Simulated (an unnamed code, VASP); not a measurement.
# SnSe2 (1T-SnSe2 3 layers, AB): VASP beside the unnamed code, part 2 of 2

Aim: how closely do two programs agree when they are given the same cell, functional and k mesh? The cell is taken from a series of runs on this material, whose earlier steps may have relaxed, scaled, displaced or heated it; both programs get it as it stands.

VASP 6.6.1 and the unnamed code.

So far: The structure; VASP: single point, PBE with D3(BJ).

## Step 3: unnamed code: single point, PBE with D3(BJ)

Level of this step: the unnamed code beside VASP: Kohn-Sham DFT, plane waves, PBE with D3(BJ) (unnamed code).

The unnamed code runs on its default PAW (the set named soft_2) files.

The same cell, functional, mesh and smearing now go to the unnamed code, which takes its cutoff from its data sets.

Input file input.yaml:

```yaml
crystal:
  lattice:
    - [3.8227809573, 0.0, 0.0]
    - [-1.9113904787, 3.3106254222, 0.0]
    - [0.0, 0.0, 34.2997801933]
  atoms:
    - { symbol: Se, position: [0.6666666667, 0.3333333333, 0.2623923521] }
    - { symbol: Sn, position: [0.0, 0.0, 0.3090209053] }
    - { symbol: Se, position: [0.3333333333, 0.6666666667, 0.3556190145] }
    - { symbol: Se, position: [0.0, 0.0, 0.4440316587] }
    - { symbol: Sn, position: [0.3333333333, 0.6666666667, 0.4906469072] }
    - { symbol: Se, position: [0.6666666667, 0.3333333333, 0.5373131413] }
    - { symbol: Se, position: [0.6666666667, 0.3333333333, 0.6441815767] }
    - { symbol: Sn, position: [0.0, 0.0, 0.6909032087] }
    - { symbol: Se, position: [0.3333333333, 0.6666666667, 0.7376076479] }
kpoints:
  mp_grid: { grid: [12, 12, 1] }
  band_path:
    path: [[0, 0, 0], [0.5, 0, 0], [0.33333333, 0.33333333, 0], [0, 0, 0]]
    npoints: 16
hamiltonian:
  xc: pbe
  dispersion: d3bj
scf:
  occupations: { method: fermi_dirac, width: 0.02585 }
  convergence: { dr2_threshold: 1.0e-10 }
efield:
  axis: 3
  dipole_correction: true
  ramp_position: 0.97
  ramp_width: 0.06
  amplitude: 0
output:
  dos: { projected: true, e_range: [-6, 5] }
  write_potential: true
  write_density: true
  volumetric_format: npy
  elf: true
```

Launch:

```bash
dft run input.yaml --threads 4 --pin off --max-ram 8192MiB --backend cpu --events-out ev --progress --plain --runs-dir out
```

Numbers of over 12 decimals in the logs are rounded to 6 here.

The log of the run:

```text
Engine: dft, aarch64-unknown-linux-gnu
Pseudopotentials: kind: paw
Pseudopotential: Se, paw, valence charge 16, recommended cutoff 420 eV (normal), Se.paw
Pseudopotential: Sn, paw, valence charge 14, recommended cutoff 420 eV (normal), Sn.paw
Functional definition: PBE
  parameter kappa = 0.804
  parameter beta = 0.066725
  exchange = pbe_x(kappa = kappa, mu = beta*pi^2/3)
  correlation = pbe_c(beta = beta)
Crystal: 9 atoms, lattice volume = 434.091 Å³
Basis set: ecut = 420 eV, 8491 PW (Γ)
Bands: 83, of which v1, the nominal top of the filled ones, is band 69 counted from 1 (68 counted from 0)
Symmetry: 6 space group operations
Space group: P3m1 (ITA 156), of the structure as read, at distance tolerance 7.6e-5 Å
k-points: 19 of 144 (time reversal used)
Non-local potential: Se, projectors of the file, l = 0: 2, l = 1: 2, l = 2: 3, l = 3: 1
Non-local potential: Sn, projectors of the file, l = 0: 2, l = 1: 2, l = 2: 2, l = 3: 2
PAW form: soft (Blöchl's): semilocal exchange-correlation on the pseudo side does not see the compensation charge
PAW one-centre angular grid: Se, 590 points (default); XC on 64 Gauss nodes
PAW one-centre angular grid: Sn, 590 points (default); XC on 64 Gauss nodes
Initial density: superposition of atomic densities (neutral atoms: chi_scale 0, normalization atom), corrected by the library's trained network
Initial wavefunctions: pseudopotential atomic-orbital guess
Functional: x = pbe(κ = 0.804, μ = 0.219515), c = pbe(β = 0.066725)
SCF iter   1: F=—  HF=-50892.818110 eV  |F-HF|=—  |Δ(HF+E_count)|=         —  Δρ=1.14e-3  dr2=2.80e-2  ethr=1.77e-3  p=0.005 e·Å  D=2.07e-3 V/Å  ΔV_dip=-0.07 eV  dr2_dipole=1.99e-4  V_vac-E_F(+/−)=5.54/5.61 eV  ⟨swp⟩=6.6  Hψ=6089  notcnv=0  defer=25
efield: sawtooth ramp at fractional position 0.9700 (set: `efield.ramp_position`, or a place that a band, a saddle search or an elastic batch's reference lends), width 0.0600; the density the first Hamiltonian is built on has a dipole p = 0.005 e·Å; the dipole correction subtracts the counter field D = 2.07e-3 V/Å, which shifts the + side's vacuum level by -0.07 eV against the − side's; the planar-averaged density in the ramp window peaks in size at 1.2e-5 e/Å³
preconditioner: auto → Resta (q_TF=auto, 2.254 Å⁻¹)  ε∞=2.0  [insulator: Δε(μ)=0.476 eV  Ē_g=15.765 eV  σ=0.026 eV  W_gap=1.00  n_scr=102 (ndim 8)  ℏωp=15.7 eV  f_vac=0.465  D(μ)=0.00/eV (n_scr^D=0)  ε∞_Penn≈2.0  vacuum switching on, ρ_ref=1.8e-2 e/Å³]
SCF iter   2: F=—  HF=-50892.821017 eV  |F-HF|=—  |Δ(HF+E_count)|=   2.91e-3  Δρ=1.24e-3  dr2=6.54e-2  ethr=2.03e-5  p=-0.004 e·Å  D=-1.62e-3 V/Å  ΔV_dip=0.06 eV  dr2_dipole=5.15e-4  V_vac-E_F(+/−)=5.85/5.79 eV  ⟨swp⟩=3.7  Hψ=3333  notcnv=0  defer=148
SCF iter   3: F=—  HF=-50892.815105 eV  |F-HF|=—  |Δ(HF+E_count)|=   5.91e-3  Δρ=4.33e-4  dr2=2.56e-3  ethr=2.03e-5  p=0.002 e·Å  D=7.30e-4 V/Å  ΔV_dip=-0.03 eV  dr2_dipole=4.06e-5  V_vac-E_F(+/−)=5.65/5.67 eV  ⟨swp⟩=2.4  Hψ=1777  notcnv=0  defer=148
SCF iter   4: F=—  HF=-50892.815385 eV  |F-HF|=—  |Δ(HF+E_count)|=   2.79e-4  Δρ=2.01e-4  dr2=1.74e-4  ethr=1.85e-6  p=-0.001 e·Å  D=-4.08e-4 V/Å  ΔV_dip=0.01 eV  dr2_dipole=2.12e-5  V_vac-E_F(+/−)=5.69/5.67 eV  ⟨swp⟩=2.0  Hψ=1711  notcnv=0  defer=148
SCF iter   5: F=—  HF=-50892.815544 eV  |F-HF|=—  |Δ(HF+E_count)|=   1.59e-4  Δρ=1.05e-4  dr2=2.38e-4  ethr=1.26e-7  p=0.002 e·Å  D=7.28e-4 V/Å  ΔV_dip=-0.02 eV  dr2_dipole=1.11e-4  V_vac-E_F(+/−)=5.66/5.69 eV  ⟨swp⟩=2.1  Hψ=2146  notcnv=0  defer=148
SCF iter   6: F=—  HF=-50892.815518 eV  |F-HF|=—  |Δ(HF+E_count)|=   2.58e-5  Δρ=4.89e-5  dr2=1.75e-5  ethr=1.26e-7  p=-0.001 e·Å  D=-3.69e-4 V/Å  ΔV_dip=0.01 eV  dr2_dipole=7.86e-6  V_vac-E_F(+/−)=5.69/5.67 eV  ⟨swp⟩=2.0  Hψ=1645  notcnv=0  defer=148
SCF iter   7: F=—  HF=-50892.815519 eV  |F-HF|=—  |Δ(HF+E_count)|=   1.19e-6  Δρ=2.87e-5  dr2=3.44e-5  ethr=1.27e-8  p=0.000 e·Å  D=4.70e-6 V/Å  ΔV_dip=-0.00 eV  dr2_dipole=4.19e-6  V_vac-E_F(+/−)=5.68/5.68 eV  ⟨swp⟩=2.0  Hψ=2171  notcnv=0  defer=148
SCF iter   8: F=—  HF=-50892.815518 eV  |F-HF|=—  |Δ(HF+E_count)|=   1.75e-6  Δρ=1.05e-5  dr2=1.02e-6  ethr=1.27e-8  p=-0.000 e·Å  D=-1.62e-4 V/Å  ΔV_dip=0.01 eV  dr2_dipole=5.34e-8  V_vac-E_F(+/−)=5.68/5.68 eV  ⟨swp⟩=2.0  Hψ=1673  notcnv=0  defer=148
SCF iter   9: F=—  HF=-50892.815565 eV  |F-HF|=—  |Δ(HF+E_count)|=   4.70e-5  Δρ=5.26e-6  dr2=9.28e-8  ethr=7.36e-10  p=-0.000 e·Å  D=-1.48e-4 V/Å  ΔV_dip=0.01 eV  dr2_dipole=5.96e-10  V_vac-E_F(+/−)=5.68/5.68 eV  ⟨swp⟩=2.0  Hψ=2233  notcnv=0  defer=148
SCF iter  10: F=—  HF=-50892.815565 eV  |F-HF|=—  |Δ(HF+E_count)|=   2.54e-7  Δρ=9.93e-7  dr2=5.39e-9  ethr=6.73e-11  p=-0.000 e·Å  D=-1.44e-4 V/Å  ΔV_dip=0.00 eV  dr2_dipole=1.80e-12  V_vac-E_F(+/−)=5.68/5.68 eV  ⟨swp⟩=2.0  Hψ=2271  notcnv=0  defer=148
SCF iter  11: F=—  HF=-50892.815565 eV  |F-HF|=—  |Δ(HF+E_count)|=   3.46e-9  Δρ=3.62e-7  dr2=1.51e-9  ethr=3.91e-12  p=-0.000 e·Å  D=-1.43e-4 V/Å  ΔV_dip=0.00 eV  dr2_dipole=2.18e-12  V_vac-E_F(+/−)=5.68/5.68 eV  ⟨swp⟩=2.0  Hψ=2703  notcnv=0  defer=148
SCF iter  12: F=—  HF=-50892.815565 eV  |F-HF|=—  |Δ(HF+E_count)|=  8.59e-10  Δρ=2.99e-7  dr2=3.69e-9  ethr=1.09e-12  p=-0.000 e·Å  D=-1.44e-4 V/Å  ΔV_dip=0.00 eV  dr2_dipole=3.09e-11  V_vac-E_F(+/−)=5.68/5.68 eV  ⟨swp⟩=2.0  Hψ=1736  notcnv=0  defer=148  recentre
SCF iter  13: F=—  HF=-50892.815565 eV  |F-HF|=—  |Δ(HF+E_count)|=  3.78e-10  Δρ=1.90e-7  dr2=9.05e-10  ethr=1.09e-12  p=-0.000 e·Å  D=-1.43e-4 V/Å  ΔV_dip=0.00 eV  dr2_dipole=4.42e-12  V_vac-E_F(+/−)=5.68/5.68 eV  ⟨swp⟩=2.0  Hψ=1668  notcnv=0  defer=148
SCF iter  14: F=-50892.815565 eV  HF=-50892.815565 eV  |F-HF|=8.73e-11  |Δ(HF+E_count)|=  6.55e-11  Δρ=5.28e-8  dr2=4.09e-11  ethr=1.00e-12  p=-0.000 e·Å  D=-1.43e-4 V/Å  ΔV_dip=0.00 eV  dr2_dipole=7.51e-13  V_vac-E_F(+/−)=5.68/5.68 eV  ⟨swp⟩=11.3  Hψ=6199  notcnv=0
SCF 1 converged in 14 iterations: F = -50892.815565 eV  dr2 = 4.09e-11
  greatest PAW one-centre occupation: 1.000 electrons in one spin orbital (limit 2), on the Se atom at site 3 (counted from 0), in its partial waves of l = 2
NSCF: frozen V_eff on 49 k-points
efield: sawtooth ramp at fractional position 0.9700 (kept from the solve that this one continues, or follows in the run), width 0.0600; the density the first Hamiltonian is built on has a dipole p = -0.000 e·Å; the dipole correction subtracts the counter field D = -1.43e-4 V/Å, which shifts the + side's vacuum level by +0.00 eV against the − side's; the planar-averaged density in the ramp window peaks in size at 8.7e-6 e/Å³
WARN: The output density's exchange-correlation potential varies sharply where the density is thin. Do not read a vacuum level from v_tot or v_xc, or from such a field of the output density. On a cell that repeats whose density bears no net charge and no dipole along the vacuum's axis use v_es (v_loc + v_h of the components); under efield.dipole_correction with no amplitude use v_es + v_field, which holds any externa [...]
SCF converged after 14 iterations
Free energy (F): -50892.815565 eV
Harris-Foulkes:  -50892.815565 eV  (|F-HF|=8.73e-11)
Internal energy: -50892.815560 eV  (E = F + TS)
E sigma→0 (E₀):  -50892.815562 eV
Entropy (-TS):   -0.000006 eV (-0.001 meV/atom)
Fermi energy:    1.798745 eV
Dipole field:    D = -0.000144 V/Å  (p = -0.000346 e·Å, saw-weighted, corrected)
Work function:   Φ+ = 5.6816 eV   Φ− = 5.6767 eV
Levels:          The Fermi level and band energies are counted from a zero that moves with the ramp; work functions are not
--- Per-component energies (eV) ---
  E_band       = -3467.389439
  E_kinetic    = 1272.543608
  E_local      = -171316.076145  (includes V_loc(G=0)·N_el)
  E_nonlocal   = -3667.215600
  E_hartree    = 85445.264040
  E_xc         = -1768.240506
  E_vxc        = -872.230866  (∫ρ·V_xc dr)
  E_paw        = -23891.355872  (= ΣΔE_a)
  E_vpaw       = 225.065445  (= ΣTr[D̂ρ^β])
  E_aug_tail   = -0.003671  (compensation charges beyond the density's cutoff)
  E_efield     = 0.000000  (sawtooth field / dipole correction)
  E_vefield    = -0.002143  (∫n·V_field dr)
  E_ewald      = 63035.032301
  E_disp       = -2.763715  (pairwise vdW)
  E_smearing   = -0.000006  (= −TS)
  E_closure    = 0.000000  (closes the sum)
  Σ components = -50892.815565   (vs F -50892.815565, Δ=0.00e0)
--- Band table (eV; the first three rows and the last of 19) ---
  k-point 0: bands = [... 65 lower, 1.4371, 1.4371, 1.4678, 1.4678, 2.7759, 3.2468, 3.7450, 4.6109, ... 10 higher]
  k-point 1: bands = [... 65 lower, 1.2043, 1.4191, 1.4990, 1.5372, 3.2577, 3.5925, 3.9319, 5.0409, ... 10 higher]
  k-point 2: bands = [... 65 lower, 1.1697, 1.3956, 1.4948, 1.5477, 3.6463, 3.7622, 3.8721, 5.2346, ... 10 higher]
  k-point 18: bands = [... 65 lower, 0.5440, 0.5994, 0.6151, 0.9614, 3.2687, 3.3108, 3.3412, 6.1674, ... 10 higher]
```

Run time: 60 s. Hardware: 4 threads of Arm Neoverse V1, shared host; peak memory 1.8 GiB.

## Step 4: Differences

Known differences besides the potentials themselves: the data sets hold 138 valence electrons in the unnamed code (on its default PAW (the set named soft_2) files) and 78 in VASP; the cutoff is 420 eV in the unnamed code and 400 eV in VASP. Total energies have different zeros and are not compared.

Both answers:

```
              quantity  unnamed  VASP  difference
gap on the k mesh (eV)   0.466  0.463      +0.003
```

A gap on the mesh is an upper bound, since the band edges may lie between its points. Where the cell holds vacuum, a pressure given here is an average over it and none of the material.

## Step 5: Summary of results

- difference in gap on the k mesh (single point, PBE with D3(BJ)): 0.0029 eV

The difference in gap on the k mesh is 0.0029 eV (single point, PBE with D3(BJ)), within the 0.08 eV picked in this series as the mark of a large difference. The data sets hold unlike numbers of valence electrons (138 in the unnamed code and 78 in VASP), so part of the differences may come from the potentials. Such differences can come from data sets, numerical settings and the points named under the comparisons, not from the functional's error against experiment.

[Lines on the potential files, build, host, timing and source positions are cut from VASP's logs without a mark.]

[Logs are printed without paths, hosts, clocks, repeated set-up lines and the standing remarks that a program may print on its own settings, such as how far it seeks lower states.]

[Hosts, paths, dates, database ids (printed as entryN), source tags and the programs' standing remarks are cut or masked in the printed files.]

[VASP runs that did not converge can be left out without a line of their own.]
